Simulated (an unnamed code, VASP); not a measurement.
# SiTe2 in two plane-wave programs, part 2 of 2

Wanted: the spread between two codes on one cell, functional and k mesh. The cell is taken from a series of runs on this material, whose earlier steps may have relaxed, scaled, displaced or heated it; both programs get it as it stands.

VASP 6.6.1 and the unnamed code.

So far: The starting structure; the unnamed code: zone-centre phonons, PBE.

## 3. VASP: zone-centre phonons, PBE

Level of this step: PBE; plane waves and PAW (Si, Te) (VASP).

The same cell, functional, mesh and smearing now go to VASP, with its own data sets.

Lines of VASP's logs that name or quote its potential files are left out.

Contents of INCAR:

```
SYSTEM = SiTe2
PREC = Accurate
ENCUT = 500
EDIFF = 1E-08
NELM = 120
ISMEAR = 1
SIGMA = 0.2
LREAL = .FALSE.
ALGO = Normal
GGA = PE
NBANDS = 14
LORBIT = 11
LWAVE = .FALSE.
LCHARG = .FALSE.
ISIF = 2
IBRION = 8
LASPH = .TRUE.
GGA_COMPAT = .FALSE.
NELMDL = -8
KPAR = 2
```

Contents of POSCAR:

```
SiTe2
1.0
    3.5780412400      0.0000000000      0.0000000000
   -1.7890206200      3.1296613557      0.0000000000
    0.0000000000      0.0000000000     31.0000000000
Si Te
1 2
Direct
    0.3349258720      0.6698517441      0.3225806452
    0.6658703973      0.3317407946      0.3837900700
    0.6658703973      0.3317407946      0.2613712204
```

Contents of KPOINTS:

```
Automatic mesh
0
Gamma
15 15 1
0 0 0
```

The projector-augmented-wave data sets are Si and Te (PBE family, release 64).

Run with:

```bash
$ mpirun -np 2 vasp_std
```

Numbers of over 12 decimals in the logs are rounded to 6 here.

Output:

```text
[banner, memory and clock lines left out]
running    2 mpi-ranks, on    1 nodes
 distrk:  each k-point on    1 cores,    2 groups
 distr:  one band on    1 cores,    1 groups

 POSCAR found type information on POSCAR SiTe
 POSCAR found :  2 types and       3 ions
 LDA part: xc-table for (Slater+PW92), standard interpolation
 POSCAR, INCAR and KPOINTS ok, starting setup
 FFT: planning ... GRIDC
 FFT: planning ... GRID_SOFT
 FFT: planning ... GRID
 WAVECAR not read
 entering main loop
       N       E                     dE             d eps       ncg     rms          rms(c)
DAV:   1     0.102058095286E+03    0.10206E+03   -0.42842E+03  1792   0.736E+02
DAV:   2    -0.121760429587E+01   -0.10328E+03   -0.95506E+02  2960   0.124E+02
DAV:   3    -0.106397166623E+02   -0.94221E+01   -0.92574E+01  2410   0.463E+01
DAV:   4    -0.109002054879E+02   -0.26049E+00   -0.25989E+00  2364   0.960E+00
DAV:   5    -0.109103911220E+02   -0.10186E-01   -0.10185E-01  2868   0.200E+00
DAV:   6    -0.109105268530E+02   -0.13573E-03   -0.13573E-03  2518   0.180E-01
DAV:   7    -0.109105319311E+02   -0.50782E-05   -0.50782E-05  2930   0.343E-02
DAV:   8    -0.109105320170E+02   -0.85901E-07   -0.85626E-07  2578   0.346E-03    0.845E+00
DAV:   9    -0.108321661064E+02    0.78366E-01   -0.97573E-02  2242   0.230E+00    0.468E+00
DAV:  10    -0.108213744792E+02    0.10792E-01   -0.45224E-02  2458   0.122E+00    0.656E-01
DAV:  11    -0.108210543738E+02    0.32011E-03   -0.35494E-03  2416   0.377E-01    0.290E-01
DAV:  12    -0.108207043442E+02    0.35003E-03   -0.58010E-04  2456   0.142E-01    0.994E-02
DAV:  13    -0.108206145601E+02    0.89784E-04   -0.87506E-05  2468   0.554E-02    0.197E-02
DAV:  14    -0.108206173178E+02   -0.27577E-05   -0.40993E-05  2374   0.298E-02    0.236E-02
[...]
DAV:  21    -0.108209134605E+02   -0.46117E-05   -0.73929E-08  2184   0.831E-04    0.287E-04
DAV:  22    -0.108209158496E+02   -0.23891E-05   -0.57434E-08  2250   0.700E-04    0.325E-04
DAV:  23    -0.108209176321E+02   -0.17826E-05   -0.28725E-08  2078   0.458E-04    0.203E-04
DAV:  24    -0.108209178568E+02   -0.22471E-06    0.68718E-11  1744   0.838E-05    0.875E-05
DAV:  25    -0.108209182939E+02   -0.43707E-06   -0.38201E-09  1606   0.179E-04    0.108E-04
DAV:  26    -0.108209183244E+02   -0.30496E-07    0.44759E-10  1716   0.495E-05    0.617E-05
DAV:  27    -0.108209183596E+02   -0.35143E-07    0.47222E-10  1362   0.384E-05    0.155E-05
DAV:  28    -0.108209183638E+02   -0.42471E-08    0.59363E-10  1610   0.156E-05
   1 F= -.10820918E+02 E0= -.10821090E+02  d E =0.516282E-03
 Linear response reoptimize wavefunctions to high precision
DAV:   1    -0.108209183652E+02   -0.13870E-08    0.60044E-10  1482   0.822E-06
DAV:   2    -0.108209183652E+02    0.59117E-11    0.60917E-10  1652   0.371E-06
 Linear response DOF=           6
 Linear response progress:
  Degree of freedom:   1/  6
       N       E                     dE             d eps       ncg     rms          rms(c)
RMM:   1    -0.161121624791E-01   -0.16112E-01    0.46885E-03  7303   0.722E-01
RMM:   2    -0.145835845872E-01    0.15286E-02   -0.98211E-04  5022   0.174E-01    0.631E-02
RMM:   3    -0.145717359578E-01    0.11849E-04   -0.42843E-05  5003   0.407E-02    0.360E-02
RMM:   4    -0.145794170310E-01   -0.76811E-05   -0.15006E-05  5143   0.242E-02    0.434E-03
RMM:   5    -0.145725197930E-01    0.68972E-05   -0.84485E-07  5428   0.621E-03    0.169E-03
RMM:   6    -0.145676711234E-01    0.48487E-05   -0.75291E-08  5478   0.154E-03    0.532E-04
RMM:   7    -0.145678893113E-01   -0.21819E-06   -0.73172E-09  5510   0.546E-04    0.128E-04
RMM:   8    -0.145684557369E-01   -0.56643E-06   -0.20989E-09  5606   0.178E-04    0.306E-05
RMM:   9    -0.145683410815E-01    0.11466E-06    0.48464E-09  5637   0.621E-05    0.121E-05
RMM:  10    -0.145683043694E-01    0.36712E-07    0.64649E-10  5785   0.178E-05    0.260E-06
RMM:  11    -0.145683087894E-01   -0.44200E-08   -0.25615E-09  5455   0.849E-06    0.522E-07
 first order change of Fermi-energy  -0.31852E-04
 force on displaced ion       1 direction 1 :  -2.169   0.003   0.000
 Linear response progress:
  Degree of freedom:   2/  6
       N       E                     dE             d eps       ncg     rms          rms(c)
RMM:   1    -0.163929047778E-01   -0.16393E-01    0.43270E-03  4140   0.729E-01
RMM:   2    -0.147340599622E-01    0.16588E-02   -0.10437E-03  2860   0.178E-01    0.656E-02
RMM:   3    -0.147287518444E-01    0.53081E-05   -0.46865E-05  2838   0.421E-02    0.374E-02
RMM:   4    -0.147450894284E-01   -0.16338E-04   -0.16476E-05  2928   0.248E-02    0.451E-03
RMM:   5    -0.147383408693E-01    0.67486E-05   -0.94490E-07  3079   0.636E-03    0.177E-03
RMM:   6    -0.147329281672E-01    0.54127E-05   -0.86202E-08  3083   0.166E-03    0.581E-04
RMM:   7    -0.147331711320E-01   -0.24296E-06   -0.10144E-08  3124   0.591E-04    0.138E-04
RMM:   8    -0.147338153039E-01   -0.64417E-06   -0.19073E-09  3140   0.195E-04    0.369E-05
RMM:   9    -0.147337237836E-01    0.91520E-07    0.19547E-09  3191   0.652E-05    0.146E-05
RMM:  10    -0.147336661826E-01    0.57601E-07   -0.11754E-09  3241   0.213E-05    0.330E-06
RMM:  11    -0.147336746067E-01   -0.84241E-08   -0.24664E-09  3274   0.929E-06    0.113E-06
 first order change of Fermi-energy   0.34320E-01
 force on displaced ion       1 direction 2 :  -0.000  -2.120   0.000
 Linear response progress:
  Degree of freedom:   3/  6
       N       E                     dE             d eps       ncg     rms          rms(c)
RMM:   1    -0.346085031465E-01   -0.34609E-01    0.48879E-02  4522   0.936E-01
RMM:   2    -0.321282478740E-01    0.24803E-02   -0.22330E-03  2904   0.280E-01    0.160E-01
RMM:   3    -0.321655734151E-01   -0.37326E-04   -0.17036E-04  2912   0.749E-02    0.768E-02
RMM:   4    -0.322248398108E-01   -0.59266E-04   -0.31863E-05  3177   0.297E-02    0.280E-02
RMM:   5    -0.322019936189E-01    0.22846E-04   -0.21604E-05  3079   0.158E-02    0.105E-02
RMM:   6    -0.322104387049E-01   -0.84451E-05   -0.14876E-06  3101   0.785E-03    0.454E-03
RMM:   7    -0.322077311752E-01    0.27075E-05   -0.15769E-07  3180   0.211E-03    0.581E-04
RMM:   8    -0.322095555889E-01   -0.18244E-05   -0.56484E-08  3221   0.971E-04    0.254E-04
RMM:   9    -0.322099000988E-01   -0.34451E-06   -0.15825E-08  3276   0.431E-04    0.154E-04
RMM:  10    -0.322094017942E-01    0.49830E-06   -0.51426E-08  3132   0.433E-04    0.744E-05
RMM:  11    -0.322094478404E-01   -0.46046E-07   -0.34828E-08  3353   0.331E-04    0.496E-05
RMM:  12    -0.322094376935E-01    0.10147E-07    0.73369E-09  3356   0.267E-04    0.284E-05
RMM:  13    -0.322093693329E-01    0.68361E-07    0.42750E-08  3492   0.120E-04    0.183E-05
RMM:  14    -0.322093780526E-01   -0.87197E-08   -0.40527E-09  3479   0.137E-04    0.104E-05
 first order change of Fermi-energy  -0.31482E-04
 force on displaced ion       1 direction 3 :   0.000   0.000  -2.087
 Linear response progress:
  Degree of freedom:   4/  6
       N       E                     dE             d eps       ncg     rms          rms(c)
RMM:   1    -0.377515274607E-01   -0.37752E-01    0.26940E-02  7439   0.966E-01
RMM:   2    -0.373050055820E-01    0.44652E-03   -0.16119E-03  5115   0.253E-01    0.440E-02
RMM:   3    -0.373190220159E-01   -0.14016E-04   -0.94497E-05  5097   0.576E-02    0.334E-02
RMM:   4    -0.373133984659E-01    0.56236E-05   -0.88800E-06  5416   0.182E-02    0.198E-02
RMM:   5    -0.373116705687E-01    0.17279E-05   -0.32873E-06  5253   0.114E-02    0.212E-03
RMM:   6    -0.373080402758E-01    0.36303E-05   -0.74398E-07  5614   0.290E-03    0.127E-03
RMM:   7    -0.373057986903E-01    0.22416E-05   -0.36141E-07  5496   0.964E-04    0.624E-04
RMM:   8    -0.373037863377E-01    0.20124E-05   -0.13864E-07  5581   0.484E-04    0.135E-04
RMM:   9    -0.373041273942E-01   -0.34106E-06   -0.90018E-08  5808   0.135E-04    0.629E-05
RMM:  10    -0.373042451904E-01   -0.11780E-06   -0.20761E-08  5734   0.507E-05    0.163E-05
RMM:  11    -0.373042558057E-01   -0.10615E-07   -0.24134E-08  5772   0.173E-05    0.190E-06
RMM:  12    -0.373042565188E-01   -0.71312E-09   -0.90980E-09  5811   0.562E-06    0.966E-07
 first order change of Fermi-energy  -0.98508E-04
 force on displaced ion       2 direction 1 :  -1.213  -0.004   0.008
 Linear response progress:
  Degree of freedom:   5/  6
       N       E                     dE             d eps       ncg     rms          rms(c)
RMM:   1    -0.380837815774E-01   -0.38084E-01    0.28116E-02  4245   0.973E-01
RMM:   2    -0.376764472641E-01    0.40733E-03   -0.16508E-03  2907   0.254E-01    0.453E-02
RMM:   3    -0.376965231629E-01   -0.20076E-04   -0.96533E-05  2888   0.582E-02    0.342E-02
RMM:   4    -0.376962814343E-01    0.24173E-06   -0.86332E-06  3090   0.188E-02    0.196E-02
RMM:   5    -0.377014690321E-01   -0.51876E-05   -0.16014E-06  2979   0.113E-02    0.232E-03
RMM:   6    -0.376987003743E-01    0.27687E-05   -0.90878E-07  3170   0.299E-03    0.145E-03
RMM:   7    -0.376962433902E-01    0.24570E-05    0.51028E-07  3099   0.106E-03    0.627E-04
RMM:   8    -0.376944281206E-01    0.18153E-05    0.47124E-08  3184   0.482E-04    0.133E-04
RMM:   9    -0.376947772840E-01   -0.34916E-06   -0.65168E-11  3252   0.139E-04    0.652E-05
RMM:  10    -0.376948887625E-01   -0.11148E-06   -0.55718E-09  3248   0.539E-05    0.162E-05
RMM:  11    -0.376949052725E-01   -0.16510E-07   -0.14984E-08  3277   0.182E-05    0.234E-06
RMM:  12    -0.376949058834E-01   -0.61085E-09   -0.89787E-09  3294   0.643E-06    0.964E-07
 first order change of Fermi-energy  -0.17316E-01
 force on displaced ion       2 direction 2 :  -0.000  -1.140  -0.075
 Linear response progress:
  Degree of freedom:   6/  6
       N       E                     dE             d eps       ncg     rms          rms(c)
RMM:   1    -0.838609457685E-01   -0.83861E-01    0.56766E-02  4164   0.108E+00
RMM:   2    -0.829342621289E-01    0.92668E-03   -0.26761E-03  2905   0.308E-01    0.866E-02
RMM:   3    -0.829080255031E-01    0.26237E-04   -0.20547E-04  2973   0.826E-02    0.633E-02
RMM:   4    -0.828836929192E-01    0.24333E-04   -0.47168E-05  3110   0.341E-02    0.280E-02
RMM:   5    -0.828730379581E-01    0.10655E-04   -0.15670E-05  3155   0.177E-02    0.122E-02
RMM:   6    -0.828697716714E-01    0.32663E-05   -0.34367E-06  3084   0.721E-03    0.859E-03
RMM:   7    -0.828738299555E-01   -0.40583E-05   -0.44342E-07  3152   0.341E-03    0.124E-03
RMM:   8    -0.828737424034E-01    0.87552E-07   -0.34778E-08  3161   0.978E-04    0.630E-04
RMM:   9    -0.828748354328E-01   -0.10930E-05   -0.41208E-08  3286   0.665E-04    0.328E-04
RMM:  10    -0.828754014127E-01   -0.56598E-06   -0.10973E-08  3337   0.266E-04    0.199E-04
RMM:  11    -0.828774152532E-01   -0.20138E-05   -0.72967E-08  3244   0.659E-04    0.171E-04
RMM:  12    -0.828774538659E-01   -0.38613E-07   -0.12611E-08  3390   0.130E-04    0.129E-04
RMM:  13    -0.828778847082E-01   -0.43084E-06   -0.18151E-08  3354   0.226E-04    0.413E-05
RMM:  14    -0.828780366279E-01   -0.15192E-06    0.10329E-08  3548   0.133E-04    0.325E-05
RMM:  15    -0.828780138176E-01    0.22810E-07   -0.16302E-08  3486   0.129E-04    0.248E-05
RMM:  16    -0.828780421998E-01   -0.28382E-07   -0.42703E-08  3494   0.295E-05    0.127E-05
RMM:  17    -0.828780806194E-01   -0.38420E-07   -0.25896E-08  3475   0.382E-05    0.461E-06
RMM:  18    -0.828780867481E-01   -0.61287E-08   -0.31977E-08  3192   0.105E-05    0.268E-06
 first order change of Fermi-energy   0.69468E+00
 force on displaced ion       2 direction 3 :  -0.000  -0.077  -3.685
 Linear response finished
```

OUTCAR, selected parts (step 3):

```text
ion  position               nearest neighbor table
   1  0.335  0.670  0.323-   3 2.81   2 2.81   3 2.81   2 2.81   3 2.81   2 2.81
   2  0.666  0.332  0.384-   1 2.81   1 2.81   1 2.81
   3  0.666  0.332  0.261-   1 2.81   1 2.81   1 2.81

  LATTYP: Found a base centered orthorhombic cell.
 ALAT       =     3.5780412400
 B/A-ratio  =     1.7493713156
 C/A-ratio  =     8.6639582723

 Subroutine GETGRP returns: Found  4 space group operations
 (whereof  2 operations were pure point group operations)

The static configuration has the point symmetry C_1h.
 The point group associated with its full space group is C_2v.

 Found     64 irreducible k-points:

   k-points           NKPTS =     64   k-points in BZ     NKDIM =     64   number of bands    NBANDS=     14

   dimension x,y,z NGX =    28 NGY =   28 NGZ =  240
   dimension x,y,z NGXF=    56 NGYF=   56 NGZF=  480

   ENCUT  =  500.0 eV  36.75 Ry    6.06 a.u.   6.52  6.57 56.52*2*pi/ulx,y,z

   NELECT =      16.0000    total number of electrons

 k-points in reciprocal lattice and weights: Automatic mesh
   0.00000000  0.00000000  0.00000000       0.004
   0.06666667 -0.00000000  0.00000000       0.018
   0.13333333 -0.00000000  0.00000000       0.018
   0.20000000 -0.00000000  0.00000000       0.018
   0.26666667 -0.00000000  0.00000000       0.018
   0.33333333  0.00000000  0.00000000       0.018
   0.40000000  0.00000000  0.00000000       0.018
   0.46666667  0.00000000  0.00000000       0.018
   0.00000000  0.06666667  0.00000000       0.009
[...]
0.00000000  0.46666667  0.00000000       0.009
   0.06666667  0.46666667  0.00000000       0.009

 average (electrostatic) potential at core
       1 -92.1053       2 -96.6875       3 -96.6875

  Total       -0.3257903     -0.2311504      0.0208200      0.0000000      0.0000000      0.0000000
  in kB       -1.5036416     -1.0668440      0.0960919      0.0000000      0.0000000      0.0000000
  external PRESSURE =      -0.8247979 kB  Pullay stress =       0.0000000 kB

  energy-cutoff  :      500.00
  volume of cell :      347.14
      direct lattice vectors                 reciprocal lattice vectors
     3.578041240  0.000000000  0.000000000     0.279482525  0.159761694  0.000000000
    -1.789020620  3.129661356  0.000000000     0.000000000  0.319523388  0.000000000
     0.000000000  0.000000000 31.000000000     0.000000000  0.000000000  0.032258065

 POSITION                                       TOTAL-FORCE (eV/Angst)
 -----------------------------------------------------------------------------------
     -0.00000      2.09641     10.00000         0.000000      0.000539      0.000000
      1.78902      1.03824     11.89749        -0.000000     -0.000270      0.006796
      1.78902      1.03824      8.10251        -0.000000     -0.000270     -0.006796
 -----------------------------------------------------------------------------------
    total drift:                               -0.000000      0.000095      0.000004

 Eigenvectors and eigenvalues of the dynamical matrix
 ----------------------------------------------------

   1 f  =    4.578029 THz    28.764606 2PiTHz  152.706616 cm-1    18.933199 meV
             X         Y         Z           dx          dy          dz
     -0.000000  2.096409 10.000000     0.949099    0.000000    0.000000
      1.789021  1.038236 11.897492    -0.222723   -0.000000   -0.000000
      1.789021  1.038236  8.102508    -0.222723   -0.000000    0.000000

   2 f  =    4.533630 THz    28.485640 2PiTHz  151.225634 cm-1    18.749581 meV
             X         Y         Z           dx          dy          dz
     -0.000000  2.096409 10.000000    -0.000000    0.945066    0.000000
      1.789021  1.038236 11.897492     0.000000   -0.221840   -0.064898
      1.789021  1.038236  8.102508     0.000000   -0.221840    0.064898

   3 f  =    4.490443 THz    28.214287 2PiTHz  149.785066 cm-1    18.570973 meV
             X         Y         Z           dx          dy          dz
     -0.000000  2.096409 10.000000     0.000000    0.000000   -0.949023
      1.789021  1.038236 11.897492    -0.000000    0.005620    0.222815
      1.789021  1.038236  8.102508    -0.000000   -0.005620    0.222815

   4 f  =    3.470074 THz    21.803119 2PiTHz  115.749214 cm-1    14.351067 meV
             X         Y         Z           dx          dy          dz
     -0.000000  2.096409 10.000000     0.000000    0.087045   -0.000000
      1.789021  1.038236 11.897492    -0.000000   -0.020577    0.704122
      1.789021  1.038236  8.102508     0.000000   -0.020577   -0.704122

   5 f  =    1.602514 THz    10.068894 2PiTHz   53.454120 cm-1     6.627463 meV
             X         Y         Z           dx          dy          dz
     -0.000000  2.096409 10.000000     0.000000   -0.000000   -0.000000
      1.789021  1.038236 11.897492     0.707107   -0.000000    0.000000
      1.789021  1.038236  8.102508    -0.707107    0.000000    0.000000

   6 f  =    1.526880 THz     9.593670 2PiTHz   50.931235 cm-1     6.314665 meV
             X         Y         Z           dx          dy          dz
     -0.000000  2.096409 10.000000    -0.000000    0.000000   -0.007812
      1.789021  1.038236 11.897492    -0.000000   -0.707084    0.001199
      1.789021  1.038236  8.102508     0.000000    0.707084    0.001199

   7 f/i=    0.000541 THz     0.003398 2PiTHz    0.018038 cm-1     0.002236 meV
             X         Y         Z           dx          dy          dz
     -0.000000  2.096409 10.000000     0.314978   -0.000000    0.000000
      1.789021  1.038236 11.897492     0.671114   -0.000000    0.000000
      1.789021  1.038236  8.102508     0.671114   -0.000000    0.000000

   8 f/i=    0.001178 THz     0.007403 2PiTHz    0.039299 cm-1     0.004873 meV
             X         Y         Z           dx          dy          dz
     -0.000000  2.096409 10.000000    -0.000000   -0.315076    0.000000
      1.789021  1.038236 11.897492    -0.000000   -0.671091   -0.000136
      1.789021  1.038236  8.102508    -0.000000   -0.671091    0.000136

   9 f/i=    0.001763 THz     0.011078 2PiTHz    0.058814 cm-1     0.007292 meV
             X         Y         Z           dx          dy          dz
     -0.000000  2.096409 10.000000     0.000000   -0.000000   -0.315111
      1.789021  1.038236 11.897492     0.000000    0.000603   -0.671083
      1.789021  1.038236  8.102508     0.000000   -0.000603   -0.671083

 ELASTIC MODULI CONTR FROM IONIC RELAXATION (kBar)
 Direction    XX          YY          ZZ          XY          YZ          ZX
 --------------------------------------------------------------------------------
 XX         -50.0224      3.0791    -67.5147     -0.0000      0.0000     -0.0000
 YY           3.0791    -32.8604    -58.0362     -0.0000      0.0000     -0.0000
 ZZ         -67.5147    -58.0362   -209.5121     -0.0000      0.0000     -0.0000
 XY          -0.0000     -0.0000     -0.0000    -11.4921      0.0000     -0.0000
 YZ           0.0000      0.0000      0.0000      0.0000     -0.0866      0.0000
 ZX          -0.0000     -0.0000     -0.0000     -0.0000      0.0000    -73.7855
 --------------------------------------------------------------------------------
```

## 4. Side by side

Known differences besides the potentials themselves: the unnamed code cuts the interaction across the vacuum, VASP repeats the sheet without a dipole correction; the data sets hold 36 valence electrons in the unnamed code (on its PAW soft_1 files) and 16 in VASP; the cutoff is 420 eV in the unnamed code and 500 eV in VASP. Total energies have different zeros and are not compared.

Compared:

```csv
quantity,unnamed code,VASP,difference
optical mode 1 (cm⁻¹),49.0,50.9,-2.0
optical mode 2 (cm⁻¹),50.4,53.5,-5.69 %
optical mode 3 (cm⁻¹),115.1,115.7,-0.56 %
optical mode 4 (cm⁻¹),146.5,149.8,-2.18 %
optical mode 5 (cm⁻¹),149.8,151.2,-0.96 %
optical mode 6 (cm⁻¹),151.3,152.7,-0.93 %
```

Modes are paired by rising frequency, not by their patterns, so a pair may set unlike modes beside each other; they are those without the splitting of longitudinal modes. Where the cell holds vacuum, a pressure given here is an average over it and none of the material.

## 5. What came out

| Item | Value |
| --- | --- |
| r.m.s. difference of the optical zone-centre modes, each program's sorted by frequency (zone-centre phonons, PBE) | 2.2 cm⁻¹ |
| difference in optical mode 2 (zone-centre phonons, PBE) | -5.7 % |

The r.m.s. difference of the optical zone-centre modes, each program's sorted by frequency is 2.2 cm⁻¹ (zone-centre phonons, PBE). The data sets hold unlike numbers of valence electrons (36 in the unnamed code and 16 in VASP), so part of the differences may come from the potentials. Among the rows given in per cent, the largest difference of the zone-centre phonons, PBE pair is in optical mode 2, -5.7 %. How closely two codes agree says nothing of how well the functional describes the real material.

[Lines on the potential files, build, host, timing and source positions are cut from VASP's logs without a mark.]

[Logs are printed without paths, hosts, clocks, repeated set-up lines and the standing remarks that a program may print on its own settings, such as how far it seeks lower states.]

[Hosts, paths, dates, database ids (printed as entryN), source tags and the programs' standing remarks are cut or masked in the printed files.]

[VASP runs that did not converge can be left out without a line of their own.]
